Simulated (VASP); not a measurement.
These are LDA (Ceperley-Alder, Perdew-Zunger), VASP's LDA PAW potentials (set 64) (plane waves; VASP) values and carry that method's errors.

VASP ran on this input.

INCAR:
```
SYSTEM=Mg2Si
PREC=Accurate; ENCUT=500; LREAL=F
LASPH=T
EDIFF=1E-6; NELM=100; ALGO=Normal
ISMEAR=1; SIGMA=0.1
IBRION=2; NSW=40; ISIF=3
EDIFFG=-0.02; PSTRESS=300
LWAVE=F; LCHARG=F
```

File POSCAR:
```
Mg2Si
1
    0.0000000000     2.8433734344     2.8433734344
    2.8433734344    -0.0000000000     2.8433734344
    2.8433734344     2.8433734344    -0.0000000000
Mg Si
2 1
Direct
  0.2500000000   0.2500000000   0.2500000000
  0.7500000000   0.7500000000   0.7500000000
  0.0000000000   1.0000000000   1.0000000000
```

### KPOINTS
```
Automatic mesh
0
Gamma
9 9 9
0 0 0
```

POTCAR, in this order: Mg Si (LDA.64 set). Program: vasp_std.

Estimate the energy per atom (σ→0), band gap (on the k-mesh).

```yaml
energy per atom (σ→0): -3.005 eV/atom
band gap (on the k-mesh): none (metal, semimetal or under 0.01 eV)
```

### OSZICAR
```
...
DAV:   6    -0.913611993570E+01    0.60346E+00   -0.12043E+00   616   0.503E+00    0.273E+00
DAV:   7    -0.902146036454E+01    0.11466E+00   -0.48645E-01   712   0.325E+00    0.122E+00
DAV:   8    -0.901650502799E+01    0.49553E-02   -0.13546E-02   688   0.822E-01    0.160E-01
DAV:   9    -0.901630416423E+01    0.20086E-03   -0.79063E-04   792   0.150E-01    0.980E-02
DAV:  10    -0.901630550595E+01   -0.13417E-05   -0.73412E-05   800   0.537E-02    0.815E-02
DAV:  11    -0.901629919575E+01    0.63102E-05   -0.69495E-06   720   0.162E-02    0.102E-02
DAV:  12    -0.901629910270E+01    0.93052E-07   -0.23373E-07   480   0.323E-03
   1 F= -.40750398E+00 E0= -.40749307E+00  d E =-.407504E+00
```

The compound is Mg2Si in the antifluorite structure. It was relaxed first under an external pressure of 30 GPa. Real Mg2Si turns into denser structures well below this pressure, so the compressed antifluorite cell is hypothetical. F and E0 in the last line of OSZICAR include the pressure–volume term; the energy per atom doesn't.
